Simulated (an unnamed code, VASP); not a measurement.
# Two plane-wave programs on MnGe3O8 (a cell with a defect)

File INCAR:

```
SYSTEM = MnGe3O8
ALGO = Fast
EDIFF = 1E-6
ENCUT = 520
GGA = PE
ISIF = 2
ISMEAR = 0
ISPIN = 2
ISYM = 0
LASPH = .TRUE.
LCHARG = .FALSE.
LDAU = .TRUE.
LDAUJ = 0 0 0
LDAUL = -1 2 -1
LDAUPRINT = 1
LDAUTYPE = 2
LDAUU = 0 3.9 0
LMAXMIX = 4
LORBIT = 11
LREAL = .FALSE.
LWAVE = .FALSE.
MAGMOM = 0 0 0 4.5 0 0 0 0 0 0 0 0
NBANDS = 68
NELM = 150
PREC = Accurate
SIGMA = 0.02
```

File KPOINTS:

```
k-points
0
G
  3 3 2
  0 0 0
```

File POSCAR:

```
MnGe3O8
1.0
    4.3966000000      0.0000000000      0.0000000000
    0.0000000000      4.3966000000      0.0000000000
    0.0000000000      0.0000000000      5.7252000000
Ge Mn O
3 1 8
Direct
    0.0000000000      0.0000000000      0.0000000000
    0.0000000000      0.0000000000      0.5000000000
    0.5000000000      0.5000000000      0.2500000000
    0.5000000000      0.5000000000      0.7500000000
    0.3063000000      0.3063000000      0.0000000000
    0.3063000000      0.3063000000      0.5000000000
    0.1937000000      0.8063000000      0.2500000000
    0.1937000000      0.8063000000      0.7500000000
    0.6937000000      0.6937000000      0.0000000000
    0.6937000000      0.6937000000      0.5000000000
    0.8063000000      0.1937000000      0.2500000000
    0.8063000000      0.1937000000      0.7500000000
```

Input for the unnamed code:

```yaml
crystal:
  lattice:
    - [4.3966, 0.0, 0.0]
    - [0.0, 4.3966, 0.0]
    - [0.0, 0.0, 5.7252]
  atoms:
    - { symbol: Ge, position: [0.0, 0.0, 0.0] }
    - { symbol: Ge, position: [0.0, 0.0, 0.5] }
    - { symbol: Ge, position: [0.5, 0.5, 0.25] }
    - { symbol: Mn, position: [0.5, 0.5, 0.75], spin: 4.5 }
    - { symbol: O, position: [0.3063, 0.3063, 0.0] }
    - { symbol: O, position: [0.3063, 0.3063, 0.5] }
    - { symbol: O, position: [0.1937, 0.8063, 0.25] }
    - { symbol: O, position: [0.1937, 0.8063, 0.75] }
    - { symbol: O, position: [0.6937, 0.6937, 0.0] }
    - { symbol: O, position: [0.6937, 0.6937, 0.5] }
    - { symbol: O, position: [0.8063, 0.1937, 0.25] }
    - { symbol: O, position: [0.8063, 0.1937, 0.75] }
  symmetry: { detect: false, time_reversal: true }
magnetization:
  spin_polarized: true
hamiltonian:
  xc: pbe
  pseudopotentials: { kind: paw }
  hubbard: { sites: [{ species: Mn, l: d, u_eff: 3.9 }] }
basis:
  ecutwfc: 420
kpoints:
  mp_grid: { grid: [3, 3, 2] }
scf:
  occupations: { method: gaussian, width: 0.02 }
  lower_state_search: "off"
output:
  forces: true
  stress: true
```

Alike in both runs: task single point; functional PBE; k mesh 3 × 3 × 2; occupations gaussian, width 0.02 eV; collinear spin; Hubbard terms Mn d U = 3.9 eV.

```csv
,VASP,unnamed code
version,VASP 6.6.1,unnamed code
potentials or method,"VASP PAW PBE potentials, release 64 (Ge_d, Mn_pv, O)","PAW, plane waves, scalar-relativistic"
plane-wave cutoff (eV),520,420
valence electrons in the cell,103,105
```

|  | VASP | unnamed code | unnamed code less VASP |
| --- | --- | --- | --- |
| pressure (GPa) | 13.8 | 13.3 | -0.49 |
| largest component of the traceless stress (GPa) | 3.26 | 3.13 | -0.128 |
| rms of the force components (eV/Å) | 0.128 | 0.113 | -0.0154 |
| net moment per atom (μB) | 0.25 | 0.25 | 0.000 |
| size of the moment on the site where the two differ most (μB) | 2.96 | 2.58 | -0.376 |

Site moments also hang on the region over which each program counts them. The programs project onto different local orbitals, so the same U acts differently. Atom by atom the forces differ by 0.021 eV/Å (rms over components). The two sets of potentials don't hold the same shells in valence.

Caveats: the k mesh is coarse (spacing up to 0.55 Å⁻¹), so the values aren't converged. The state reached can hang on the start; a lower one may exist.

Run times:

|  | unnamed code | VASP |
| --- | --- | --- |
| wall time | 9.3 s | not given |
| run on | 4 threads | 1 core |
| processor | Arm Neoverse V1 | Intel Xeon Platinum 8488C (Sapphire Rapids) |
| launch command | `dft run input.yaml --threads 4 --pin off --max-ram 9216MiB --backend cpu --events-out ev --progress --plain --runs-dir out` | `mpirun -np 1 vasp_std > vasp.out` |

Each run was timed once on a host shared with other jobs, which can slow it. A run may also have computed things that aren't shown. The unnamed code was a development build. These times show the scale of the cost.
